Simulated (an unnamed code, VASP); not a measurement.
# InP: VASP beside the unnamed code, part 2 of 2

Aim: how closely do two programs agree when they are given the same cell, functional and k mesh? Of the first pair: The structure shown is the start of the unnamed-code relaxation below; VASP solves that cell, so the two are compared at the walk's first step.

VASP 6.6.1 and the unnamed code.

So far. Step 3 (VASP: single point, PBE, start cell, pair 1): The run ends at a pressure of -0.15 GPa, with forces up to 0.049 eV/Å.

**6. VASP: single point, PBE, relaxed cell, pair 2 (continued)**

Level of this step: PBE; plane waves and PAW (In_d, P) (VASP).

Numbers of over 12 decimals in the logs are rounded to 6 here.

From OUTCAR (step 6):

```text
  Total       -0.0353450     -0.0353450     -0.0177835     -0.0000000     -0.0000000     -0.0000000
  in kB       -0.1479117     -0.1479117     -0.0744206     -0.0000000     -0.0000000     -0.0000000
  external PRESSURE =      -0.1234146 kB  Pullay stress =       0.0000000 kB

 POSITION                                       TOTAL-FORCE (eV/Angst)
 -----------------------------------------------------------------------------------
     -0.00000      2.43762     10.24552         0.000000     -0.000000     -0.001370
      2.11104      1.21881      9.75448        -0.000000      0.000000      0.001370
 -----------------------------------------------------------------------------------
    total drift:                                0.000002     -0.000002      0.001042

  FREE ENERGIE OF THE ION-ELECTRON SYSTEM (eV)
  ---------------------------------------------------
  free  energy   TOTEN  =        -7.5442044749 eV

  energy  without entropy=       -7.5442044749  energy(sigma->0) =       -7.54420447

[... 1 part as in an earlier step ...]

[... 2 further parts left out ...]
[key lines of the parts left out:]
E-fermi :  -3.3194
```

The run ends at a pressure of -0.01 GPa, with forces up to 0.0014 eV/Å.

**7. Comparison**

Compared:

```csv
quantity,unnamed code,VASP,difference
gap on the k mesh (eV),1.038,1.051,-0.013
```

A gap on the mesh is an upper bound, since the band edges may lie between its points. Where the cell holds vacuum, a pressure given here is an average over it and none of the material.

**8. The unnamed code: relaxation, PBE**

This run makes the geometry at which the two programs are then compared.

The structure compared here is the end of the unnamed-code relaxation.

The input, input.yaml:

```yaml
crystal:
  lattice:
    - [4.2220820333, 0.0, 0.0]
    - [-2.1110410166, 3.6564302977, 0.0]
    - [0.0, 0.0, 24.8]
  atoms:
    - { symbol: In, position: [0.3333333333, 0.6666666667, 0.4131257197] }
    - { symbol: P, position: [0.6666666667, 0.3333333333, 0.3933258932] }
  periodic: [true, true, false]
kpoints:
  mp_grid: { grid: [9, 9, 1] }
hamiltonian:
  xc: pbe
  pseudopotentials: { kind: paw, paw: { folder: soft_1 } }
scf:
  occupations: { method: fixed }
output:
  forces: true
  stress: true
  eigenvalues: true
  write_density: true
  write_potential: true
  elf: true
  volumetric_format: npy
relax:
  adjacent_minimum: "off"
  f_tol: 0.001
  max_steps: 60
  cell: { stress_2d_tol: 0.002 }
```

Started as:

```bash
> dft run input.yaml --threads 4 --pin off --max-ram 16384MiB --backend cpu --events-out ev --progress --plain --runs-dir out
```

The program printed:

```text
[...]
Crystal: 2 atoms, lattice volume = 382.856 Å³
Basis set: ecut = 420 eV, 7445 PW (Γ), exchange–correlation on 60×60×360 points (8 copies of the dense FFT grid, shifted against one another)
Bands: 13, of which v1, the nominal top of the filled ones, is band 9 counted from 1 (8 counted from 0)
Symmetry: 6 space group operations
[...]
k-points: 12 of 81 (time reversal used)
[...]
° read free of the cell's end (the report's vacuum.weakly_bound_levels)
--- Relaxed structure (3 steps of the walk, 3 accepted, 1 SCFs on fresh bases) ---
[...]
cell:  # Å, volume = 382.9284 Å³
    - [4.222480, -2.8870225575283954e-11, 0]
    - [-2.111240, 3.656775, 0]
    - [0, 0, 24.8]
  atoms:
    - { symbol: In, position: [0.333333, 0.666667, 0.413123] }
    - { symbol: P, position: [0.666667, 0.333333, 0.393329] }
[key lines of the parts left out:]
SCF converged after 10 iterations
Free energy (F): -6353.205383 eV
Fermi energy:    -5.152549 eV
P = ½ c Tr σ = 0.0000 N/m
```

Wall time 9 s (4 threads of Arm Neoverse V2, shared host); peak memory 0.59 GiB.

**9. VASP: single point, PBE, relaxed cell, pair 3**

The same cell, functional and mesh now go to VASP, with its own data sets.

The input, INCAR:

```
SYSTEM = InP
PREC = Accurate
ENCUT = 400
EDIFF = 1E-06
NELM = 120
ISMEAR = 0
SIGMA = 0.01
LREAL = .FALSE.
ALGO = Normal
GGA = PE
NBANDS = 15
LORBIT = 11
LWAVE = .FALSE.
LCHARG = .FALSE.
ISIF = 2
LDIPOL = .TRUE.
IDIPOL = 3
DIPOL = 0.5 0.5 0.403
LVHAR = .TRUE.
LASPH = .TRUE.
GGA_COMPAT = .FALSE.
EFERMI = MIDGAP
NELMDL = -8
KPAR = 2
```

The input, POSCAR:

```
InP
1.0
    4.2224802749      0.0000000000      0.0000000000
   -2.1112401374      3.6567751851      0.0000000000
    0.0000000000      0.0000000000     24.8000000000
In P
1 1
Direct
    0.3333333333      0.6666666667      0.4131227579
    0.6666666667      0.3333333333      0.3933288550
```

The input, KPOINTS:

```
Automatic mesh
0
Gamma
9 9 1
0 0 0
```

Potentials, in the order of the species: In_d and P (PBE family, release 64).

Started as:

```bash
> mpirun -np 2 vasp_std
```

The program printed:

```text
[... set-up lines as in an earlier step ...]
 entering main loop
       N       E                     dE             d eps       ncg     rms          rms(c)
DAV:   1     0.909670291181E+02    0.90967E+02   -0.59715E+03   448   0.672E+02
DAV:   2     0.867299308277E+00   -0.90100E+02   -0.87623E+02   416   0.203E+02
DAV:   3    -0.792508113035E+01   -0.87924E+01   -0.87314E+01   480   0.678E+01
DAV:   4    -0.820187258246E+01   -0.27679E+00   -0.27611E+00   437   0.151E+01
[...]
DAV:  24    -0.754420259278E+01   -0.32083E-05   -0.11698E-07   341   0.189E-03    0.833E-04
DAV:  25    -0.754420373589E+01   -0.11431E-05   -0.31379E-08   334   0.663E-04    0.378E-04
DAV:  26    -0.754420398688E+01   -0.25099E-06   -0.40884E-09   390   0.391E-04
   1 F= -.75442040E+01 E0= -.75442040E+01  d E =0.000000E+00
```

Parts of OUTCAR (step 9):

```text
  Total       -0.0417574     -0.0417574     -0.0179109     -0.0000000     -0.0000000      0.0000000
  in kB       -0.1747135     -0.1747135     -0.0749394     -0.0000000     -0.0000000      0.0000000
  external PRESSURE =      -0.1414554 kB  Pullay stress =       0.0000000 kB

 POSITION                                       TOTAL-FORCE (eV/Angst)
 -----------------------------------------------------------------------------------
     -0.00000      2.43785     10.24544         0.000000     -0.000000     -0.001647
      2.11124      1.21893      9.75456        -0.000000      0.000000      0.001647
 -----------------------------------------------------------------------------------
    total drift:                                0.000002     -0.000002      0.001041

  FREE ENERGIE OF THE ION-ELECTRON SYSTEM (eV)
  ---------------------------------------------------
  free  energy   TOTEN  =        -7.5442039869 eV

  energy  without entropy=       -7.5442039869  energy(sigma->0) =       -7.54420399

[... 1 part as in an earlier step ...]

[... 2 further parts left out ...]
[key lines of the parts left out:]
E-fermi :  -3.3205
```

The run ends at a pressure of -0.01 GPa, with forces up to 0.0016 eV/Å.

**10. Comparison**

What differs besides the data sets and the points named for the pairs above, as far as they apply: fixed occupations in the unnamed code, narrow Gaussian smearing in VASP; the cutoff is 420 eV in the unnamed code and 400 eV in VASP. Total energies have different zeros and are not compared.

Compared:

```csv
quantity,unnamed code,VASP,difference
gap on the k mesh (eV),1.036,1.050,-0.013
```

A gap on the mesh is an upper bound, since the band edges may lie between its points. Where the cell holds vacuum, a pressure given here is an average over it and none of the material.

**11. Summary of results**

| Property | Result |
| --- | --- |
| r.m.s. force difference (single point, PBE, start cell, pair 1) | 0.9 meV/Å |
| difference in gap on the k mesh (single point, PBE, relaxed cell, pair 2) | -0.013 eV |
| difference in gap on the k mesh (single point, PBE, relaxed cell, pair 3) | -0.013 eV |

The difference in gap on the k mesh is -0.013 eV (single point, PBE, relaxed cell, pair 3), within the 0.08 eV picked in this series as the mark of a large difference. Such differences can come from data sets, numerical settings and the points named under the comparisons, not from the functional's error against experiment.

[Lines on the potential files, build, host, timing and source positions are cut from VASP's logs without a mark.]

[Logs are printed without paths, hosts, clocks, repeated set-up lines and the standing remarks that a program may print on its own settings, such as how far it seeks lower states.]

[Hosts, paths, dates, database ids (printed as entryN), source tags and the programs' standing remarks are cut or masked in the printed files.]

[VASP runs that did not converge can be left out without a line of their own.]
